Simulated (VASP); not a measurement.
# K2MgH4 (P4/mmm) in VASP: notebook, part 2 of 2

VASP 6.6.1.

## Step 4: Single point, r2SCAN

This run uses another cell than the first one, of 20.24 Å³/atom.

POSCAR reads:

```
K2MgH4
1.0
    6.3294149841      0.0000000000      0.0000000000
    0.0000000000      6.3294149841      0.0000000000
    0.0000000000      0.0000000000      3.5363560833
K Mg H
2 1 4
Direct
    0.5000000000      0.0000000000      0.5000000000
    0.0000000000      0.5000000000      0.5000000000
    0.0000000000      0.0000000000      0.0000000000
    0.2103327712      0.2103327712      0.0000000000
    0.7896672288      0.2103327712      0.0000000000
    0.7896672288      0.7896672288      0.0000000000
    0.2103327712      0.7896672288      0.0000000000
```

INCAR.step1 reads:

```
SYSTEM = K2MgH4
PREC = Accurate ; ENCUT = 520
ISMEAR = 0 ; SIGMA = 0.02
LREAL = .FALSE. ; LASPH = .TRUE.
NELM = 60 ; NBANDS = 21
GGA = PE ; ALGO = Normal
EDIFF = 1E-4 ; LWAVE = .TRUE.
LCHARG = .FALSE.
```

INCAR.step2 reads:

```
SYSTEM = K2MgH4
PREC = Accurate ; ENCUT = 520
EDIFF = 1E-6 ; ISMEAR = 0
SIGMA = 0.02 ; LREAL = .FALSE.
LASPH = .TRUE. ; NELM = 60
ALGO = Normal ; ISIF = 2
LWAVE = .FALSE. ; LCHARG = .FALSE.
METAGGA = R2SCAN ; LMIXTAU = .TRUE.
NBANDS = 21 ; ISTART = 1
```

KPOINTS reads:

```
Automatic mesh
0
G
  4 4 8
  0 0 0
```

Potentials or basis: VASP PAW PBE potentials, release 64 (K_sv, Mg, H).

On the command line:

```
> cat potpaw_PBE.64/K_sv/POTCAR potpaw_PBE.64/Mg/POTCAR potpaw_PBE.64/H/POTCAR > POTCAR
> cp INCAR.step1 INCAR
> mpirun -np 1 vasp_std > vasp.out
> cp INCAR.step2 INCAR
> mpirun -np 1 vasp_std > vasp.out
```

OUTCAR:

```text
SYSTEM = K2MgH4
   PREC = Accurate
   ENCUT = 520
   EDIFF = 1E-6
   ISMEAR = 0
   LREAL = .FALSE.
   LASPH = .TRUE.
   NELM = 60
   ISIF = 2
   METAGGA = R2SCAN
   ISTART = 1

 ion  position               nearest neighbor table
   1  0.500  0.000  0.500-   3 3.63   3 3.63   3 3.63   3 3.63
   2  0.000  0.500  0.500-   3 3.63   3 3.63   3 3.63   3 3.63
   3  0.000  0.000  0.000-   4 1.88   5 1.88   6 1.88   7 1.88   1 3.63   2 3.63   1 3.63   2 3.63
                             2 3.63   2 3.63   1 3.63   1 3.63
   4  0.210  0.210  0.000-   3 1.88
   5  0.790  0.210  0.000-   3 1.88
   6  0.790  0.790  0.000-   3 1.88
   7  0.210  0.790  0.000-   3 1.88

  LATTYP: Found a simple tetragonal cell.
 ALAT       =     6.3294149841
 C/A-ratio  =     0.5587176844

  Lattice vectors:

 A1 = (   6.3294149841,   0.0000000000,   0.0000000000)
 A2 = (   0.0000000000,   6.3294149841,   0.0000000000)
 A3 = (   0.0000000000,   0.0000000000,   3.5363560833)

Analysis of symmetry for initial positions (statically):
=====================================================================
 Subroutine PRICEL returns:
 Original cell was already a primitive cell.

 Routine SETGRP: Setting up the symmetry group for a
 simple tetragonal supercell.

 Subroutine GETGRP returns: Found 16 space group operations
 (whereof 16 operations were pure point group operations)
 out of a pool of 16 trial point group operations.

The static configuration has the point symmetry D_4h.

Analysis of symmetry for dynamics (positions and initial velocities):
=====================================================================
 Subroutine PRICEL returns:
 Original cell was already a primitive cell.

 Routine SETGRP: Setting up the symmetry group for a
 simple tetragonal supercell.

[... 129 lines left out ...]
   ISMEAR =     0;   SIGMA  =   0.02  broadening in eV -4-tet -1-fermi 0-gaus
   EFERMI_NEDOS =   21; number of points for ismear=-14 and -15
   IALGO  =     38    algorithm
   IMIX   =      4    mixing-type and parameters
     AMIX     =   0.40;   BMIX     =  1.00
     AMIX_MAG =   1.60;   BMIX_MAG =  1.00
  volume/ion in A,a.u.               =      20.24       136.58
  Fermi-wavevector in a.u.,A,eV,Ry     =   0.905839  1.711787 11.164175  0.820544
  Thomas-Fermi vector in A             =   2.029455
   LORBIT       =      0    0 simple, 1 ext, 2 COOP (PROOUT), +10 PAW based schemes
   METAGGA = R2SCAN    functional components
   LHFCALC =     F    Hartree Fock is set to
   AEXX    =    0.0000 exact exchange contribution
   IVDW    =     0    specifies the selected vdW correction
   LEPSILON=     F    determine dielectric tensor
   LRPA    =     F    only Hartree local field effects (RPA)
 non-spin polarized calculation
 Gauss-broadening in eV      SIGMA  =   0.02
  energy-cutoff  :      520.00
  volume of cell :      141.67
 maximum number of plane-waves:      3841
 NGX is ok and might be reduce to    48
   NGX = 23   NGY = 23   NGZ = 13

 number of electron      23.9999999 magnetization

 Free energy of the ion-electron system (eV)
  ---------------------------------------------------
  ext. energy  EPLUGINS =         0.00000000
  ---------------------------------------------------
  free energy    TOTEN  =       -31.09162207 eV

  energy without entropy =      -31.09162207  energy(sigma->0) =      -31.09162207

 E-fermi :  -0.9940     XC(G=0):  -7.0710

 val. band max:       -1.1033157301   @ k =   0.0000   0.0000   0.5000
 cond. band min:      -0.2065805492   @ k =   0.0000   0.0000   0.5000
 fundamental gap:      0.8967351809
 Fermi energy:        -0.9940228480

 k-point     1 :       0.0000    0.0000    0.0000
  band No.  band energies     occupation
      1     -32.3032      2.00000
      2     -32.2974      2.00000
      3     -15.0849      2.00000
      4     -15.0849      2.00000
      5     -14.9997      2.00000
      6     -14.9997      2.00000
[... 565 lines left out ...]
     20       6.1358      0.00000
     21       6.1923      0.00000

 [... further k-points ...]
[... 5 lines left out ...]
  --------------------------------------------------------------------------------------
  -------------------------------------------------------------------------------------
  Total       -0.0530926     -0.0530926     -0.0041823      0.0000000      0.0000000      0.0000000
  in kB       -0.6004289     -0.6004289     -0.0472978      0.0000000      0.0000000      0.0000000
  external PRESSURE =      -0.4160518 kB  Pullay stress =       0.0000000 kB

 VOLUME and BASIS-vectors are now :
 -----------------------------------------------------------------------------
  energy-cutoff  :      520.00
  volume of cell :      141.67
      direct lattice vectors                 reciprocal lattice vectors
     6.329414984  0.000000000  0.000000000     0.157992485  0.000000000  0.000000000
     0.000000000  6.329414984  0.000000000     0.000000000  0.157992485  0.000000000
     0.000000000  0.000000000  3.536356083     0.000000000  0.000000000  0.282776954

 POSITION                                       TOTAL-FORCE (eV/Angst)
 -----------------------------------------------------------------------------------
      3.16471      0.00000      1.76818         0.000000      0.000000      0.000000
      0.00000      3.16471      1.76818         0.000000      0.000000      0.000000
      0.00000      0.00000      0.00000         0.000000      0.000000      0.000000
      1.33128      1.33128      0.00000        -0.002848     -0.002848      0.000000
      4.99813      1.33128      0.00000         0.002848     -0.002848      0.000000
      4.99813      4.99813      0.00000         0.002848      0.002848      0.000000
      1.33128      4.99813      0.00000        -0.002848      0.002848     -0.000000
 -----------------------------------------------------------------------------------
    total drift:                                0.000000      0.000000     -0.000000

  FREE ENERGIE OF THE ION-ELECTRON SYSTEM (eV)
  ---------------------------------------------------
  free  energy   TOTEN  =       -31.0916220734 eV

  energy  without entropy=      -31.0916220734  energy(sigma->0) =      -31.09162207
```

OSZICAR.step1:

```text
N       E                     dE             d eps       ncg     rms          rms(c)
DAV:   1     0.134197604085E+03    0.13420E+03   -0.10413E+04  1260   0.944E+02
DAV:   2    -0.868573970773E+01   -0.14288E+03   -0.13836E+03  1439   0.269E+02
DAV:   3    -0.197721621285E+02   -0.11086E+02   -0.11049E+02  2275   0.578E+01
DAV:   4    -0.201592171987E+02   -0.38706E+00   -0.38675E+00  1820   0.903E+00
DAV:   5    -0.201772500473E+02   -0.18033E-01   -0.18032E-01  1926   0.127E+00    0.777E+00
DAV:   6    -0.182255013784E+02    0.19517E+01   -0.17174E+00  1460   0.402E+00    0.442E+00
DAV:   7    -0.176327132996E+02    0.59279E+00   -0.21468E+00  1524   0.434E+00    0.191E+00
DAV:   8    -0.176812126493E+02   -0.48499E-01   -0.16765E-01  1505   0.180E+00    0.416E-01
DAV:   9    -0.176803879820E+02    0.82467E-03   -0.17047E-02  2032   0.443E-01    0.189E-01
DAV:  10    -0.176846911209E+02   -0.43031E-02   -0.45973E-03  1398   0.240E-01    0.380E-02
DAV:  11    -0.176850549863E+02   -0.36387E-03   -0.32003E-04  1253   0.686E-02    0.276E-02
DAV:  12    -0.176851740177E+02   -0.11903E-03   -0.19512E-04  1200   0.567E-02    0.234E-02
DAV:  13    -0.176851717296E+02    0.22881E-05   -0.19663E-05  1400   0.197E-02
   1 F= -.17685172E+02 E0= -.17685172E+02  d E =-.577625E-41
```

Wall time 4.5 min (1 thread of Intel Xeon 6975P-C (Granite Rapids), shared host); peak memory 0.3 GiB.

What came out:

```yaml
Free_energy: -31.0916 eV
Pressure: 0.0 GPa
Largest_force: 0.004 eV/Å
Band_gap_on_the_k_mesh: 0.90 eV
```

Forces in eV/Å, atoms in the order of the input:
```
K    0.000  0.000  0.000
K    0.000  0.000  0.000
Mg   0.000  0.000  0.000
H   -0.003 -0.003  0.000
H    0.003 -0.003  0.000
H    0.003  0.003  0.000
H   -0.003  0.003  0.000
```

Caveat: the PAW data sets were made with another functional, which shifts forces and pressure a little. A k mesh can miss the band edges.

## Step 5: Relaxation of cell and atoms, r2SCAN

POSCAR reads:

```
K2MgH4
1.0
    5.8878195341      0.0000000000      0.0000000000
    0.0000000000      5.8878195341      0.0000000000
    0.0000000000      0.0000000000      3.4242967165
K Mg H
2 1 4
Direct
    0.5000000000      0.0000000000      0.5000000000
    0.0000000000      0.5000000000      0.5000000000
    0.0000000000      0.0000000000      0.0000000000
    0.2332300000      0.2332300000      0.0000000000
    0.7667700000      0.2332300000      0.0000000000
    0.7667700000      0.7667700000      0.0000000000
    0.2332300000      0.7667700000      0.0000000000
```

INCAR.step1 reads:

```
PREC = Accurate
ENCUT = 600
ISMEAR = 0
SIGMA = 0.1
LREAL = F
LASPH = T
NELM = 80
GGA = PE
ALGO = Normal
EDIFF = 1E-4
LWAVE = T
LCHARG = F
```

INCAR.step2 reads:

```
PREC = Accurate
ENCUT = 600
EDIFF = 1E-7
ISMEAR = 0
SIGMA = 0.1
LREAL = F
LASPH = T
NELM = 80
ALGO = Normal
ISIF = 3
LWAVE = F
LCHARG = F
METAGGA = R2SCAN
LMIXTAU = T
IBRION = 2
NSW = 90
EDIFFG = -0.04
ISTART = 1
```

KPOINTS reads:

```
Automatic mesh
0
Gamma
  4 4 6
```

On the command line:

```
> cat potpaw_PBE.64/K_sv/POTCAR potpaw_PBE.64/Mg/POTCAR potpaw_PBE.64/H/POTCAR > POTCAR
> cp INCAR.step1 INCAR
> mpirun -np 1 vasp_std > vasp.out
> cp INCAR.step2 INCAR
> mpirun -np 1 vasp_std > vasp.out
```

Run time: 29 min. Hardware: 1 thread of Intel Xeon 6975P-C (Granite Rapids), shared host; peak memory 0.31 GiB.

Results (log left out):

```
Free energy                           : -31.0876 eV
Relaxed volume                        : 20.15 Å³/atom
Relaxed cell                          : a = 6.319 Å, b = 6.319 Å, c = 3.533 Å, α = 90.00°, β = 90.00°, γ = 90.00°
Space group after relaxing (to 0.1 Å) : P4/mmm (No. 123)
Energy gained by relaxing             : 50.8 meV/atom
Ionic steps                           : 9
Pressure after relaxing               : 0.1 GPa
Largest force after relaxing          : 0.030 eV/Å
Band gap on the k mesh                : 0.89 eV
```

Forces in eV/Å, atoms in the order of the input:
```
K    0.000  0.000  0.000
K    0.000  0.000  0.000
Mg   0.000  0.000  0.000
H    0.022  0.022  0.000
H   -0.022  0.022  0.000
H   -0.022 -0.022  0.000
H    0.022 -0.022  0.000
```

Stress tensor (GPa, compression positive):
```
0.13 0.00 0.00
0.00 0.13 0.00
0.00 0.00 0.04
```

The path:
```tsv
step	energy change (eV)	largest force (eV/Å)	pressure (GPa)	volume (Å³)
1	0.0000	0.5873	2.24	118.71
2	-0.1124	0.4912	1.61	122.82
3	-0.2990	0.1914	0.31	135.71
4	-0.3165	0.0741	-0.01	140.84
5	-0.3168	0.0595	-0.05	141.48
6	-0.3353	0.0722	-0.15	142.09
7	-0.3512	0.0941	-0.34	143.15
8	-0.3513	0.0965	-0.36	143.26
9	-0.3553	0.0305	0.10	141.08
```

Final structure:
```
K Mg H
1.0
     6.31876    0.00000    0.00000
     0.00000    6.31876    0.00000
     0.00000    0.00000    3.53336
K Mg H
2 1 4
Cartesian
  3.1594 0.0000 1.7667
  0.0000 3.1594 1.7667
  0.0000 0.0000 0.0000
  1.3267 1.3267 0.0000
  4.9920 1.3267 0.0000
  4.9920 4.9920 3.5334
  1.3267 4.9920 3.5334
```

Levels at points of the mesh, in eV from the valence-band top:
| k point | band 10 | band 11 | band 12 | band 13 | band 14 | band 15 |
| --- | --- | --- | --- | --- | --- | --- |
| (0.00, 0.00, 0.00) | -2.18 | -2.18 | -0.87 | 2.01 | 3.87 | 5.07 |
| (0.50, 0.00, 0.00) | -2.86 | -2.16 | -0.96 | 3.12 | 3.84 | 5.50 |
| (0.50, 0.50, 0.00) | -2.78 | -2.78 | -1.18 | 4.33 | 5.27 | 5.53 |
| (0.00, 0.00, 0.50) | -1.89 | -1.89 | 0.00 | 0.89 | 5.18 | 5.48 |
| (0.50, 0.00, 0.50) | -1.86 | -1.70 | -0.40 | 1.27 | 4.07 | 5.41 |
| (0.50, 0.50, 0.50) | -1.61 | -1.61 | -0.84 | 1.67 | 4.15 | 4.15 |

Caveat: the volume moved by over 15 % at a fixed basis, so the end points are rough; the PAW data sets were made with another functional, which shifts forces and pressure a little. A k mesh can miss the band edges.

## Step 6: The runs side by side

| task | cell | k mesh | cutoff (eV) | smearing | gap on the mesh (eV) | pressure (GPa) | largest force (eV/Å) |
| --- | --- | --- | --- | --- | --- | --- | --- |
| single point | a = 5.888, b = 5.888, c = 3.424 Å, 7 atoms, atomic positions A | 4 × 4 × 6 | 520 | gaussian 0.1 eV | 0.50 | 2.2 | 0.59 |
| single point | a = 6.320, b = 6.320, c = 3.527 Å, 7 atoms, atomic positions B | 4 × 4 × 6 | 520 | gaussian 0.1 eV | 0.89 | 0.0 | 0.01 |
| single point | a = 6.329, b = 6.329, c = 3.536 Å, 7 atoms, atomic positions C | 4 × 4 × 8 | 520 | gaussian 0.02 eV | 0.90 | 0.0 | - |
| relaxation of cell and atoms | relaxed from a = 5.888, b = 5.888, c = 3.424 Å, 7 atoms, atomic positions A | 4 × 4 × 6 | 600 | gaussian 0.1 eV | 0.89 | 0.1 | 0.03 |

Alike in all rows: level r2SCAN; potentials or basis VASP PAW PBE potentials, release 64 (K_sv, Mg, H); no spin polarisation.

Caveats: the PAW data sets were made with another functional, which shifts forces and pressure a little; the volume moved by over 15 % at a fixed basis, so the end points are rough (at least some runs).

Absolute energies hang on the potentials; compare differences alone.
